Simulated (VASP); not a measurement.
# A slab model of Rh(110)

How does Rh(110) behave as a surface?

Calculated with VASP 6.6.1; r2SCAN; plane waves and PAW (Rh).

**1. The structure**

The cell holds 7 atoms: 7 Rh. Cell: a = 3.800 Å, b = 2.687 Å, c = 26.061 Å, α = 90.0°, β = 90.0°, γ = 90.0°. Vacuum lies along c.

Coordinates:

```xyz
7
Lattice="3.8000 0.0000 0.0000 0.0000 2.6870 0.0000 0.0000 0.0000 26.0610" Properties=species:S:1:pos:R:3
Rh    0.0000    0.0000    9.0000
Rh    1.9000    1.3435   10.3435
Rh    0.0000    0.0000   11.6870
Rh    1.9000    1.3435   13.0305
Rh    0.0000    0.0000   14.3740
Rh    1.9000    1.3435   15.7175
Rh    0.0000    0.0000   17.0610
```

**2. Vacuum level and density of states**

A static run writes the electrostatic potential without exchange and correlation (LVHAR), which is flat in the vacuum and gives the level to count from. The dipole correction cancels the field that unlike faces would set up across the vacuum.

INCAR reads:

```
SYSTEM = Rh
PREC = Normal
ENCUT = 300
EDIFF = 1E-06
NELM = 120
ISMEAR = -1
SIGMA = 0.1
LREAL = .FALSE.
ALGO = Normal
METAGGA = R2SCAN
LASPH = .TRUE.
NBANDS = 50
LORBIT = 11
LWAVE = .FALSE.
LCHARG = .TRUE.
IDIPOL = 3
LDIPOL = .TRUE.
DIPOL = 0.5 0.5 0.5
LVHAR = .TRUE.
LVACPOTAV = .TRUE.
LELF = .TRUE.
NEDOS = 1500
```

POSCAR reads:

```
Rh
1.0
    3.8000000000      0.0000000000      0.0000000000
    0.0000000000      2.6870057685      0.0000000000
    0.0000000000      0.0000000000     26.0610173055
Rh
7
Direct
    0.0000000000      0.0000000000      0.3453433876
    0.5000000000      0.5000000000      0.3968955917
    0.0000000000      0.0000000000      0.4484477959
    0.5000000000      0.5000000000      0.5000000000
    0.0000000000      0.0000000000      0.5515522041
    0.5000000000      0.5000000000      0.6031044083
    0.0000000000      0.0000000000      0.6546566124
```

KPOINTS reads:

```
Automatic mesh
0
Gamma
11 15 1
0 0 0
```

KPOINTS_OPT reads:

```
Line mode
14
Line-mode
Reciprocal
  0.00000000   0.00000000   0.00000000 GAMMA
 -0.50000000   0.00000000   0.00000000 X

 -0.50000000   0.00000000   0.00000000 X
 -0.50000000  -0.50000000   0.00000000 S

 -0.50000000  -0.50000000   0.00000000 S
  0.00000000  -0.50000000   0.00000000 Y

  0.00000000  -0.50000000   0.00000000 Y
  0.00000000   0.00000000   0.00000000 GAMMA

  0.00000000   0.00000000   0.00000000 GAMMA
 -0.50000000  -0.50000000   0.00000000 S
```

The projector-augmented-wave data sets are Rh (PBE family, release 64).

Launch:

```sh
$ mpirun -np 2 vasp_std
```

Output:

```text
[banner, memory and clock lines left out]
running    2 mpi-ranks, on    1 nodes
 distrk:  each k-point on    2 cores,    1 groups
 distr:  one band on    1 cores,    2 groups

 POSCAR found type information on POSCAR Rh
 POSCAR found :  1 types and       7 ions
|                                                                             |
|               ----> ADVICE to this user running VASP <----                  |
|                                                                             |
|     You enforced a specific xc type in the INCAR file but a different       |
|     [... a line on the potential file left out ...]
|     I HOPE YOU KNOW WHAT YOU ARE DOING!                                     |
|                                                                             |

 LDA part: xc-table for (None), standard interpolation
 POSCAR, INCAR and KPOINTS ok, starting setup
 FFT: planning ... GRIDC
 FFT: planning ... GRID_SOFT
 FFT: planning ... GRID
 WAVECAR not read
 entering main loop
       N       E                     dE             d eps       ncg     rms          rms(c)
DAV:   1     0.146051842776E+03    0.14605E+03   -0.20961E+04  4914   0.702E+02
DAV:   2    -0.174687657416E+03   -0.32074E+03   -0.29493E+03  5434   0.203E+02
DAV:   3    -0.184784169066E+03   -0.10097E+02   -0.97823E+01  5340   0.379E+01
DAV:   4    -0.185037970710E+03   -0.25380E+00   -0.25365E+00  7324   0.490E+00
DAV:   5    -0.185041816038E+03   -0.38453E-02   -0.38449E-02  6988   0.652E-01    0.274E+01
DAV:   6    -0.166465456956E+03    0.18576E+02   -0.21468E+01  5206   0.249E+01    0.107E+01
DAV:   7    -0.182336820406E+03   -0.15871E+02   -0.40993E+01  5182   0.481E+01    0.386E+01
DAV:   8    -0.167538608573E+03    0.14798E+02   -0.12521E+01  5288   0.235E+01    0.154E+01
DAV:   9    -0.166395763874E+03    0.11428E+01   -0.48440E+00  5118   0.179E+01    0.907E+00
DAV:  10    -0.165997923167E+03    0.39784E+00   -0.25889E+00  5302   0.977E+00    0.512E+00
DAV:  11    -0.165859041637E+03    0.13888E+00   -0.65319E-01  5022   0.576E+00    0.223E+00
DAV:  12    -0.165839313072E+03    0.19729E-01   -0.16379E-01  5184   0.286E+00    0.167E+00
DAV:  13    -0.165822196719E+03    0.17116E-01   -0.44550E-02  5298   0.141E+00    0.708E-01
DAV:  14    -0.165826709779E+03   -0.45131E-02   -0.15114E-02  5182   0.788E-01    0.634E-01
DAV:  15    -0.165823440299E+03    0.32695E-02   -0.86857E-03  5320   0.597E-01    0.765E-02
DAV:  16    -0.165824410358E+03   -0.97006E-03   -0.68200E-04  5218   0.118E-01    0.676E-02
DAV:  17    -0.165825340696E+03   -0.93034E-03   -0.36485E-04  5098   0.689E-02    0.699E-02
DAV:  18    -0.165825655376E+03   -0.31468E-03   -0.15494E-04  5002   0.786E-02    0.269E-02
DAV:  19    -0.165826200195E+03   -0.54482E-03   -0.96673E-05  5030   0.495E-02    0.102E-02
DAV:  20    -0.165826373233E+03   -0.17304E-03   -0.31844E-05  4976   0.349E-02    0.109E-02
DAV:  21    -0.165826564709E+03   -0.19148E-03   -0.24875E-05  4956   0.274E-02    0.430E-03
DAV:  22    -0.165826587768E+03   -0.23059E-04   -0.40439E-06  4546   0.111E-02    0.468E-03
DAV:  23    -0.165826597616E+03   -0.98479E-05   -0.26036E-06  4060   0.876E-03    0.209E-03
DAV:  24    -0.165826561093E+03    0.36523E-04   -0.70932E-06  4992   0.179E-02    0.694E-04
DAV:  25    -0.165826563616E+03   -0.25232E-05   -0.34212E-06  4790   0.129E-02    0.438E-04
DAV:  26    -0.165826575061E+03   -0.11445E-04   -0.11001E-06  3954   0.731E-03    0.986E-04
DAV:  27    -0.165826573835E+03    0.12259E-05   -0.62588E-07  3454   0.557E-03    0.519E-04
DAV:  28    -0.165826567497E+03    0.63382E-05   -0.11314E-06  3608   0.764E-03    0.382E-04
DAV:  29    -0.165826559620E+03    0.78770E-05   -0.11191E-06  3578   0.775E-03    0.225E-04
DAV:  30    -0.165826559452E+03    0.16776E-06   -0.19117E-06  4202   0.104E-02
|                                                                             |
|           W    W    AA    RRRRR   N    N  II  N    N   GGGG   !!!           |
|           W    W   A  A   R    R  NN   N  II  NN   N  G    G  !!!           |
|           W    W  A    A  R    R  N N  N  II  N N  N  G       !!!           |
|           W WW W  AAAAAA  RRRRR   N  N N  II  N  N N  G  GGG   !            |
|           WW  WW  A    A  R   R   N   NN  II  N   NN  G    G                |
|           W    W  A    A  R    R  N    N  II  N    N   GGGG   !!!           |
|                                                                             |
|     Did not find any points to average over, which means that no vacuum     |
|     field-free region was found. Please increase the size of  your cell     |
|     in the dimension of the dipole correction to obtain accurate            |
|     workfunction values.                                                    |
|                                                                             |

   1 F= -.16582656E+03 E0= -.16563386E+03  d E =-.385399E+00
 Start KPOINTS_OPT (optional k-point list driver)
k-point batch [1-48\70]
       N       E                     dE             ncg
DAV:   1     0.991529188873E+04   -0.56588E+05     4914
DAV:   2    -0.451504188089E+04   -0.14430E+05     5446
DAV:   3    -0.497960716795E+04   -0.46457E+03     5260
DAV:   4    -0.499253841963E+04   -0.12931E+02     7298
DAV:   5    -0.499272348807E+04   -0.18507E+00     6550
DAV:   6    -0.499273316353E+04   -0.96755E-02     7650
DAV:   7    -0.499273340454E+04   -0.24102E-03     6580
DAV:   8    -0.499273341220E+04   -0.76618E-05     4534
DAV:   9    -0.499273341342E+04   -0.12130E-05     3580
DAV:  10    -0.499273341405E+04   -0.63175E-06     3218
k-point batch [49-70\70]
       N       E                     dE             ncg
DAV:   1     0.554279146425E+05   -0.13446E+05     2264
DAV:   2     0.486491736197E+05   -0.67787E+04     2440
DAV:   3     0.484550237775E+05   -0.19415E+03     2434
DAV:   4     0.484498505136E+05   -0.51733E+01     3436
DAV:   5     0.484497902109E+05   -0.60303E-01     2976
DAV:   6     0.484497865607E+05   -0.36502E-02     3488
DAV:   7     0.484497864787E+05   -0.82009E-04     3024
DAV:   8     0.484497864760E+05   -0.27430E-05     1896
DAV:   9     0.484497864754E+05   -0.62250E-06     1624
```

Wall time 4.2 min (2 MPI ranks of Intel Xeon 6975P-C (Granite Rapids), shared host); peak memory 0.56 GiB.

The logs omit lines about the potential files and the build; timing stands in the text.

OUTCAR, selected parts (step 2):

```text
ion  position               nearest neighbor table
   1  0.000  0.000  0.345-   2 2.69   2 2.69   2 2.69   2 2.69   3 2.69
   2  0.500  0.500  0.397-   1 2.69   1 2.69   1 2.69   1 2.69   4 2.69   3 2.69   3 2.69   3 2.69
                             3 2.69
   3  0.000  0.000  0.448-   5 2.69   4 2.69   4 2.69   4 2.69   4 2.69   1 2.69   2 2.69   2 2.69
                             2 2.69   2 2.69
   4  0.500  0.500  0.500-   3 2.69   5 2.69   3 2.69   5 2.69   3 2.69   5 2.69   3 2.69   5 2.69
                             2 2.69   6 2.69
   5  0.000  0.000  0.552-   3 2.69   4 2.69   4 2.69   4 2.69   4 2.69   7 2.69   6 2.69   6 2.69
                             6 2.69   6 2.69
   6  0.500  0.500  0.603-   7 2.69   7 2.69   7 2.69   7 2.69   4 2.69   5 2.69   5 2.69   5 2.69
                             5 2.69
   7  0.000  0.000  0.655-   6 2.69   6 2.69   6 2.69   6 2.69   5 2.69

  LATTYP: Found a simple orthorhombic cell.
 ALAT       =     2.6870057685
 B/A-ratio  =     1.4142135624
 C/A-ratio  =     9.6989063481

 Subroutine GETGRP returns: Found  8 space group operations
 (whereof  8 operations were pure point group operations)

The static configuration has the point symmetry D_2h.

 Found     48 irreducible k-points:

   k-points           NKPTS =     48   k-points in BZ     NKDIM =     48   number of bands    NBANDS=     50

   dimension x,y,z NGX =    16 NGY =   12 NGZ =  112
   dimension x,y,z NGXF=    32 NGYF=   24 NGZF=  224

   ENCUT  =  300.0 eV  22.05 Ry    4.70 a.u.   5.37  3.79 36.81*2*pi/ulx,y,z

   NELECT =      63.0000    total number of electrons

 k-points in reciprocal lattice and weights: Automatic mesh
   0.00000000  0.00000000  0.00000000       0.006
   0.09090909  0.00000000  0.00000000       0.012
   0.18181818  0.00000000  0.00000000       0.012
   0.27272727  0.00000000  0.00000000       0.012
   0.36363636  0.00000000  0.00000000       0.012
   0.45454545  0.00000000  0.00000000       0.012
   0.00000000  0.06666667  0.00000000       0.012
   0.09090909  0.06666667  0.00000000       0.024
   0.18181818  0.06666667  0.00000000       0.024
[...]
0.36363636  0.46666667  0.00000000       0.024
   0.45454545  0.46666667  0.00000000       0.024

 dipolmoment           0.000000      0.000000     -0.000000 electrons x Angstroem

 average (electrostatic) potential at core
       1 -76.2537       2 -76.9089       3 -76.9887       4 -76.9233       5 -76.9887
       6 -76.9089       7 -76.2537

 E-fermi :   1.2130

 k-point     1 :       0.0000    0.0000    0.0000
  band No.  band energies     occupation
    ...
     30       0.4712      1.99880
     31       0.5255      1.99794
     32       0.9555      1.85853
     33       1.1409      1.34603
     34       1.3081      0.55756
     35       1.6082      0.03774
     36       1.6216      0.03307
     37       1.9123      0.00184
     38       2.0535      0.00045
     39       2.2134      0.00009
    ...

 k-point     2 :       0.0909    0.0000    0.0000
  band No.  band energies     occupation
    ...
     29       0.3946      1.99944
     30       0.4453      1.99907
     31       0.7009      1.98814
     32       0.9812      1.82081
     33       1.0320      1.71885
     34       1.4683      0.14449
     35       1.5058      0.10164
     36       1.5558      0.06290
     37       1.9505      0.00125
     38       2.0600      0.00042
    ...

 k-point     3 :       0.1818    0.0000    0.0000
  band No.  band energies     occupation
    ...
     30       0.3844      1.99950
     31       0.9237      1.89507
     32       1.0153      1.75673
     33       1.0364      1.70801
     34       1.2026      1.05198
     35       1.4983      0.10911
     36       1.6724      0.02003
     37       1.9560      0.00119
     38       1.9839      0.00090
     39       2.0908      0.00031
    ...

  Total       -4.5930034     -5.1067305     -4.5027796      0.0000000      0.0000000      0.0000000
  in kB      -27.6543712    -30.7475106    -27.1111358      0.0000000      0.0000000      0.0000000
  external PRESSURE =     -28.5043392 kB  Pullay stress =       0.0000000 kB

  energy-cutoff  :      300.00
  volume of cell :      266.10
      direct lattice vectors                 reciprocal lattice vectors
     3.800000000  0.000000000  0.000000000     0.263157895  0.000000000  0.000000000
     0.000000000  2.687005769  0.000000000     0.000000000  0.372161464  0.000000000
     0.000000000  0.000000000 26.061017305     0.000000000  0.000000000  0.038371488

 POSITION                                       TOTAL-FORCE (eV/Angst)
 -----------------------------------------------------------------------------------
      0.00000      0.00000      9.00000        -0.000000     -0.000000      0.991705
      1.90000      1.34350     10.34350        -0.000000     -0.000000     -0.612179
      0.00000      0.00000     11.68701         0.000000     -0.000000     -0.213539
      1.90000      1.34350     13.03051        -0.000000     -0.000000      0.000000
      0.00000      0.00000     14.37401         0.000000     -0.000000      0.213539
      1.90000      1.34350     15.71751        -0.000000      0.000000      0.612179
      0.00000      0.00000     17.06102        -0.000000     -0.000000     -0.991705
 -----------------------------------------------------------------------------------
    total drift:                                0.000000      0.000000      0.000000

  FREE ENERGIE OF THE ION-ELECTRON SYSTEM (eV)
  ---------------------------------------------------
  free  energy   TOTEN  =      -165.8265594521 eV

  energy  without entropy=     -165.4411606344  energy(sigma->0) =     -165.63386004

 vacuum level on the upper side and lower side of the slab         5.864         5.864

 total charge
# of ion       s       p       d       tot
------------------------------------------
    1        0.475   0.323   7.392   8.190
    2        0.531   0.540   7.327   8.399
    3        0.534   0.575   7.362   8.470
    4        0.532   0.571   7.376   8.480
    5        0.534   0.575   7.362   8.470
    6        0.531   0.540   7.327   8.399
    7        0.475   0.323   7.392   8.190
--------------------------------------------------
tot          3.611   3.447  51.539  58.597

[... 3 further parts left out ...]
```

This run has no spin polarisation. Its electron count is odd, so without a moment it is a metal by construction. The PAW data sets were made with PBE, which is usual practice but a small mismatch for other functionals.

This step gave:

| Quantity | Value |
| --- | --- |
| electronic cycles | 30 |
| electrons | 63 |
| free energy (TOTEN) | -165.8266 eV |
| energy at zero smearing | -165.6339 eV |
| Fermi energy | 1.213 eV |
| labelled metallic, from the levels on this mesh | yes |
| DOS at the Fermi level | 11.65 states/eV/cell |
| dipole moment | 0, 0, 0 e·Å |
| vacuum levels | 5.864, 5.864 eV |
| work functions of the upper and lower face | 4.651, 4.651 eV |

Electronic bands along the path, in eV, zero at the Fermi level; # counts the bands kept:

```
          point    #29    #30    #31    #32    #33    #34   #35   #36
              Γ  -0.81  -0.74  -0.69  -0.26  -0.07   0.10  0.40  0.41
0.46 of the way  -0.88  -0.64  -0.32  -0.21  -0.15  -0.06  0.30  0.51
              X  -0.36  -0.18   0.01   0.14   0.15   0.32  0.41  0.51
0.46 of the way  -1.15  -0.94  -0.53  -0.37  -0.35  -0.02  0.22  0.93
              S   0.49   0.53   0.57   0.61   0.68   0.80  0.86  2.03
0.46 of the way  -0.03   0.01   0.62   0.67   0.73   0.83  0.86  2.86
              Y   0.31   0.34   0.45   0.46   0.85   0.86  0.95  3.29
0.46 of the way  -0.50  -0.41  -0.29  -0.18  -0.12   0.08  0.32  0.54
              Γ  -0.81  -0.74  -0.69  -0.26  -0.07   0.10  0.40  0.41
0.54 of the way  -0.93  -0.55  -0.38  -0.35  -0.06   0.39  0.43  0.49
              S   0.49   0.53   0.57   0.61   0.68   0.80  0.86  2.03
```

The density of states has structure finer than the step of the table below, so its rows give means over 0.5 eV, whole bins alone (the curve runs from -8.66 to 7.93 eV). Peaks (eV: height): total -5.12: 10.3, -2.69: 14.1, 0.37: 13.1; Rh s -5.67: 1.40, 2.59: 0.300; Rh p -2.62: 0.894, 1.90: 0.467, 4.67: 0.865, 6.41: 0.743; Rh d -5.12: 7.92, -2.76: 12.0, 0.37: 12.1.

Means over bins of 0.069 eV. The density of states by energy, zero at the Fermi level; means over each step; values in states/eV/cell:

| energy (eV) | total | Rh s | Rh p | Rh d |
| --- | --- | --- | --- | --- |
| -8.0 | 0.0276 | 0.0218 | 8.2e-4 | 6.4e-5 |
| -7.5 | 0.268 | 0.207 | 0.0125 | 0.00289 |
| -7.0 | 0.383 | 0.279 | 0.0290 | 0.0134 |
| -6.5 | 0.935 | 0.465 | 0.0717 | 0.273 |
| -6.0 | 4.70 | 1.09 | 0.227 | 2.95 |
| -5.5 | 8.91 | 1.29 | 0.448 | 6.48 |
| -5.0 | 9.79 | 0.940 | 0.576 | 7.53 |
| -4.5 | 8.04 | 0.539 | 0.518 | 6.38 |
| -4.0 | 8.98 | 0.415 | 0.573 | 7.28 |
| -3.5 | 10.8 | 0.414 | 0.693 | 8.93 |
| -3.0 | 12.0 | 0.346 | 0.732 | 10.2 |
| -2.5 | 12.7 | 0.340 | 0.843 | 10.8 |
| -2.0 | 10.3 | 0.243 | 0.652 | 8.76 |
| -1.5 | 10.8 | 0.220 | 0.519 | 9.37 |
| -1.0 | 10.9 | 0.159 | 0.436 | 9.66 |
| -0.5 | 10.4 | 0.150 | 0.371 | 9.21 |
| 0.0 | 11.8 | 0.186 | 0.337 | 10.6 |
| 0.5 | 11.7 | 0.174 | 0.253 | 10.8 |
| 1.0 | 4.92 | 0.225 | 0.288 | 4.00 |
| 1.5 | 1.81 | 0.211 | 0.323 | 0.966 |
| 2.0 | 1.69 | 0.209 | 0.408 | 0.764 |
| 2.5 | 2.02 | 0.246 | 0.496 | 0.840 |
| 3.0 | 2.13 | 0.241 | 0.579 | 0.743 |
| 3.5 | 2.03 | 0.230 | 0.618 | 0.629 |
| 4.0 | 2.13 | 0.219 | 0.669 | 0.649 |
| 4.5 | 2.47 | 0.205 | 0.748 | 0.650 |
| 5.0 | 2.71 | 0.167 | 0.790 | 0.607 |
| 5.5 | 2.46 | 0.157 | 0.590 | 0.482 |
| 6.0 | 2.97 | 0.155 | 0.595 | 0.462 |
| 6.5 | 3.23 | 0.163 | 0.685 | 0.473 |
| 7.0 | 3.41 | 0.179 | 0.651 | 0.440 |
| 7.5 | 3.53 | 0.163 | 0.576 | 0.381 |

(Part 1 of 2 ends here.)

[Lines on the potential files, build, host, timing and source positions are cut from VASP's logs without a mark.]

[Logs are printed without paths, hosts, clocks, repeated set-up lines and the standing remarks that a program may print on its own settings, such as how far it seeks lower states.]

[Hosts, paths, dates, database ids (printed as entryN), source tags and the programs' standing remarks are cut or masked in the printed files.]

[In band tables of VASP the shares of atoms and orbitals are scaled to a sum of 1 inside the atoms' spheres.]

[Runs that stopped without an error message from VASP are left out.]
